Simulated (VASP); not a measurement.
Level of theory: PBE GGA, VASP's PBE PAW potentials (set 64) (plane waves; VASP).

A VASP calculation is set up with these files.

POSCAR:
```
LiF
1
    0.0000000000     2.0415160000     2.0415160000
    2.0415160000     0.0000000000     2.0415160000
    2.0415160000     2.0415160000     0.0000000000
Li F
1 1
Direct
  0.0000000000   0.0000000000   0.0000000000
  0.5000000000   0.5000000000   0.5000000000
```

KPOINTS:
```
kpoints
0
G
4 4 4
```

### INCAR
```
! general
SYSTEM = LiF
PREC   = Normal
ENCUT  = 500
LREAL  = .FALSE.
LASPH  = .TRUE.

! electronic loop
EDIFF  = 1E-8
NELM   = 100
ALGO   = Normal

! smearing
ISMEAR = 0
SIGMA  = 0.01

! functional
GGA    = PE

! output
LWAVE  = .TRUE.
LCHARG = .FALSE.
```

POTCAR, in this order: Li_sv_GW F_GW_new (PBE.64 set). Program: vasp_std.

Task: What does the run give for the energy per atom (σ→0), pressure, band gap (on the k-mesh)?

Result: 
| Quantity | Value |
|---|---|
| energy per atom (σ→0) | -5.706 eV/atom |
| band gap (on the k-mesh) | 8.70 eV |
| pressure | -7.99 GPa |

**OSZICAR**
```
...
DAV:  10    -0.114128050029E+02   -0.71794E-04   -0.12482E-04   164   0.142E-01    0.638E-03
DAV:  11    -0.114128052844E+02   -0.28141E-06   -0.11838E-06   209   0.152E-02    0.675E-03
DAV:  12    -0.114128057506E+02   -0.46623E-06   -0.14800E-06   166   0.191E-02    0.222E-03
DAV:  13    -0.114128056805E+02    0.70099E-07   -0.22802E-07   206   0.784E-03    0.387E-04
DAV:  14    -0.114128056625E+02    0.17971E-07   -0.17213E-09   112   0.729E-04    0.219E-04
DAV:  15    -0.114128056525E+02    0.10064E-07   -0.66448E-10   104   0.350E-04    0.198E-04
DAV:  16    -0.114128056511E+02    0.13952E-08   -0.16928E-10   103   0.292E-04
   1 F= -.11412806E+02 E0= -.11412806E+02  d E =-.702484E-25
```

The compound is LiF in the rock salt structure. This cell is one point of a volume scan, at 1.04 of the reference volume. The k-mesh is coarse (spacing up to 0.67 per Å, 2π included), so the numbers may not be converged in it. The pressure isn't converged in the cutoff either: at 500 eV most of it is Pulay stress, from the incomplete plane-wave basis, and not the true pull of the slightly stretched crystal.
